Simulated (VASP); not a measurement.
PbTe (rock salt) is relaxed at rising pressure, each step from the one before. Symmetry mostly holds the structure type, and other phases were not tried. The mesh follows the cell, and a change of mesh leaves a small step in the series.

```
CELL_PARAMETERS angstrom
      0.00000     3.22064     3.22064
      3.22064     0.00000     3.22064
      3.22064     3.22064     0.00000
ATOMIC_POSITIONS crystal
  Te 0.50000 0.50000 0.50000
  Pb 0.00000 0.00000 0.00000
```

Method: PBEsol GGA, VASP's PBE PAW potentials (set 64) (plane waves; VASP). Settings: 500 eV cut-off, 7×7×7 Γ-centred mesh, Gaussian smearing of 0.050 eV (at 45 GPa first-order Methfessel–Paxton smearing of 0.1 eV), potentials Te Pb_d.

| P (GPa) | V (Å³/atom) | H − H(0) (eV/atom) | space group | k-mesh |
|---|---|---|---|---|
| 0 | 33.41 | 0.000 | Fm-3m | 7×7×7 |
| 5 | 30.53 | 0.994 | Fm-3m | 7×7×7 |
| 10 | ? | ? | Fm-3m | 8×8×8 |
| 20 | ? | ? | Fm-3m | 8×8×8 |
| 30 | 24.21 | 5.178 | Fm-3m | 8×8×8 |
| 45 | 22.30 | 7.351 | Fm-3m | 11×11×11 |

### Question
Complete the blanks.

### Answer

- 10, V (Å³/atom): 28.59
- 10, H − H(0) (eV/atom): 1.918
- 20, V (Å³/atom): 25.96
- 20, H − H(0) (eV/atom): 3.615

Pressures at which the relaxation failed are left out.

The compound is PbTe in the rock salt structure.
